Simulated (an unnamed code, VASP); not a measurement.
# Na2Si4O9 (glassy Na2Si4O9) in two plane-wave programs, part 2 of 2

Wanted: the spread between two codes on one cell, functional and k mesh. Of the first pair: The structure shown is the start of the unnamed-code relaxation below; VASP solves that cell, so the two are compared at the walk's first step.

VASP 6.6.1 and the unnamed code.

So far. Step 3 (VASP: single point, PBE, start cell, pair 1): The run ends at a pressure of 3.11 GPa, with forces up to 7.9 eV/Å.

## (4) Side by side

Known differences besides the potentials themselves: fixed occupations in the unnamed code, narrow Gaussian smearing in VASP; the data sets hold 792 valence electrons in the unnamed code (on its default PAW (the set named soft_2) files) and 756 in VASP; the cutoff is 420 eV in the unnamed code and 520 eV in VASP (PREC = Accurate, projectors in real space). Total energies have different zeros and are not compared.

Forces on 10 of the 135 atoms, those with the largest forces and the largest differences (eV/Å; atoms numbered as in POSCAR):

```csv
atom,"unnamed code x, y, z","VASP x, y, z"
O33,"1.292, -0.589, -4.709","1.308, -0.609, -4.776"
O34,"-3.161, 1.343, -2.271","-3.266, 1.372, -2.322"
O39,"2.423, 1.434, 3.073","2.459, 1.463, 3.094"
O57,"-0.301, 4.157, 0.815","-0.300, 4.249, 0.831"
O69,"7.131, -2.109, 2.645","7.171, -2.134, 2.677"
O95,"-0.770, 0.753, -1.677","-0.815, 0.832, -1.769"
O98,"-1.303, 0.975, -2.457","-1.366, 1.027, -2.573"
Si106,"-1.366, -0.632, 1.642","-1.298, -0.675, 1.759"
Si113,"-5.049, 0.460, -0.978","-5.044, 0.455, -0.967"
Si130,"-3.868, -1.537, 1.082","-3.845, -1.528, 1.055"
```

The forces differ by 34 meV/Å r.m.s., which is 2.7 % of the r.m.s. force of 1.266 eV/Å (both taken over all components).

## (5) the unnamed code: relaxation, PBE

This run makes the geometry at which the two programs are then compared. The cell compared in this pair holds 1848.54 Å³, against 1898.33 Å³ for the pair before.

The structure compared here is the end of the unnamed-code relaxation.

This is the run of step 2 again, met here at its other cell.

## (6) VASP: single point, PBE, relaxed cell, pair 2

The same cell, functional and mesh now go to VASP, with its own data sets.

INCAR

```
SYSTEM = Na2Si4O9
PREC = Accurate
ENCUT = 600
EDIFF = 1E-06
NELM = 120
ISMEAR = 0
SIGMA = 0.01
LREAL = Auto
ALGO = Normal
GGA = PE
NBANDS = 472
LORBIT = 11
LWAVE = .FALSE.
LCHARG = .FALSE.
ISIF = 2
LASPH = .TRUE.
GGA_COMPAT = .FALSE.
EFERMI = MIDGAP
```

POSCAR

```
Na2Si4O9
1.0
   12.6315260000      0.0191380000     -0.0177830000
    0.0191380000     12.1283350000      0.0285190000
   -0.0177830000      0.0285190000     12.0663440000
Na O Si
18 81 36
Direct
    0.7930200000      0.4654400000      0.4737500000
    0.3804100000      0.7902600000      0.5409200000
    0.4025300000      0.7241500000      0.2925400000
    0.4289700000      0.9094600000      0.1536100000
    0.9461800000      0.7819300000      0.8476400000
    0.7438300000      0.9789700000      0.0249100000
    0.2951600000      0.2691800000      0.5980800000
    0.9562000000      0.5673500000      0.3335100000
    0.3791600000      0.0080700000      0.3694900000
    0.0626600000      0.3222900000      0.5916900000
    0.5317900000      0.5475800000      0.9926900000
    0.5890700000      0.9167300000      0.5069100000
    0.8584200000      0.8024900000      0.6092200000
    0.6642800000      0.7333400000      0.0553300000
    0.7750500000      0.0724500000      0.5467500000
    0.9298200000      0.8401200000      0.3654600000
    0.1853300000      0.2685600000      0.9199300000
    0.1649800000      0.8403500000      0.6747900000
    0.6299100000      0.2851900000      0.8198100000
    0.1338300000      0.6153000000      0.3028200000
    0.1644600000      0.9885000000      0.8107900000
    0.9424100000      0.0663300000      0.7266400000
    0.2895100000      0.6844800000      0.4368100000
    0.6561700000      0.2143100000      0.2243700000
    0.9504800000      0.1740900000      0.5410300000
    0.8119200000      0.1800100000      0.3754200000
    0.8485100000      0.7086800000      0.0078000000
    0.4665400000      0.3998800000      0.8818800000
    0.5421900000      0.5513600000      0.5623700000
    0.1870700000      0.2422100000      0.4608900000
[... 99 atom lines left out ...]
    0.1734700000      0.7273400000      0.0017300000
    0.6328100000      0.8973400000      0.2619200000
    0.0280600000      0.4414300000      0.0398700000
    0.3934700000      0.4698700000      0.7943600000
    0.7206700000      0.9445000000      0.7756200000
    0.0041200000      0.9901300000      0.1188900000
```

KPOINTS

```
Automatic mesh
0
Gamma
1 1 1
0 0 0
```

PAW data sets: Na_pv, O and Si (PBE family, release 64).

Command:

```bash
> export OMP_NUM_THREADS=3
> mpirun -np 1 vasp_gam
```

Numbers of over 12 decimals in the logs are rounded to 6 here.

Output:

```text
[... set-up lines as in an earlier step ...]
 entering main loop
       N       E                     dE             d eps       ncg     rms          rms(c)
DAV:   1     0.108322491398E+05    0.10832E+05   -0.43848E+05   944   0.196E+03
DAV:   2     0.652254664830E+03   -0.10180E+05   -0.96408E+04  1048   0.512E+02
DAV:   3    -0.989552612441E+03   -0.16418E+04   -0.16020E+04  1016   0.219E+02
DAV:   4    -0.110018994536E+04   -0.11064E+03   -0.10929E+03  1168   0.613E+01
[...]
DAV:  18    -0.964312163491E+03    0.25948E-05   -0.39889E-05  1200   0.129E-02    0.171E-02
DAV:  19    -0.964312160470E+03    0.30208E-05   -0.12127E-05  1040   0.920E-03    0.743E-03
DAV:  20    -0.964312160596E+03   -0.12657E-06   -0.57704E-06  1048   0.573E-03
   1 F= -.96431216E+03 E0= -.96431216E+03  d E =0.000000E+00
```

Hardware: 1 × NVIDIA H100 80GB HBM3 (shared with other runs) with 1 MPI rank × 3 threads of AMD EPYC 7R13 (Zen 3), shared host.

Parts of OUTCAR (step 6):

```text
  FREE ENERGIE OF THE ION-ELECTRON SYSTEM (eV)
  ---------------------------------------------------
  free  energy   TOTEN  =      -964.3121605964 eV

  energy  without entropy=     -964.3121605964  energy(sigma->0) =     -964.31216060
```

The run ends at a pressure of -0.06 GPa, with forces up to 0.13 eV/Å.

## (7) Comparison

What differs besides the data sets and the points named for the pairs above, as far as they apply: the data sets hold 792 valence electrons in the unnamed code (on its default PAW (the set named soft_2) files) and 756 in VASP; the cutoff is 420 eV in the unnamed code and 600 eV in VASP (PREC = Accurate, projectors in real space). Total energies have different zeros and are not compared.

Compared:

```csv
quantity,unnamed code,VASP,difference
pressure (GPa),0.01,-0.06,+0.07
gap on the k mesh (eV),3.267,3.259,+0.008
```

Forces on 8 of the 135 atoms, those with the largest forces and the largest differences (eV/Å; atoms numbered as in POSCAR):

```csv
atom,"unnamed code x, y, z","VASP x, y, z"
O97,"0.004, -0.001, 0.002","0.005, -0.045, 0.108"
O98,"-0.006, 0.006, -0.003","-0.016, 0.060, -0.097"
Si106,"0.002, 0.005, -0.009","0.036, -0.049, 0.086"
Si110,"-0.006, 0.004, -0.001","-0.013, 0.052, -0.102"
Si114,"-0.012, -0.013, 0.004","-0.129, -0.038, 0.011"
Si120,"0.009, -0.002, 0.006","0.093, -0.037, 0.057"
Si122,"-0.006, -0.002, 0.002","0.005, -0.108, -0.060"
Si134,"0.002, 0.000, 0.020","-0.035, 0.035, 0.108"
```

The forces differ by 31 meV/Å r.m.s., where the r.m.s. force is 0.006 eV/Å in the unnamed code and 0.032 eV/Å in VASP: the atoms lie near their places of rest in the unnamed code, so a percentage would say little (all taken over all components). A gap on the mesh is an upper bound, since the band edges may lie between its points.

## (8) What came out

* r.m.s. force difference (single point, PBE, start cell, pair 1): 2.7 % of the r.m.s. force
* r.m.s. force difference (single point, PBE, relaxed cell, pair 2): 31 meV/Å

The r.m.s. force difference is 31 meV/Å (single point, PBE, relaxed cell, pair 2), beyond the 12 meV/Å picked in this series as the mark of a large difference. The data sets hold unlike numbers of valence electrons (792 in the unnamed code and 756 in VASP), so part of the differences may come from the potentials. What causes the difference of the single point, PBE, relaxed cell, pair 2 pair stays open here. Such differences can come from data sets, numerical settings and the points named under the comparisons, not from the functional's error against experiment.

[Lines on the potential files, build, host, timing and source positions are cut from VASP's logs without a mark.]

[Logs are printed without paths, hosts, clocks, repeated set-up lines and the standing remarks that a program may print on its own settings, such as how far it seeks lower states.]

[Hosts, paths, dates, database ids (printed as entryN), source tags and the programs' standing remarks are cut or masked in the printed files.]

[VASP runs that did not converge can be left out without a line of their own.]
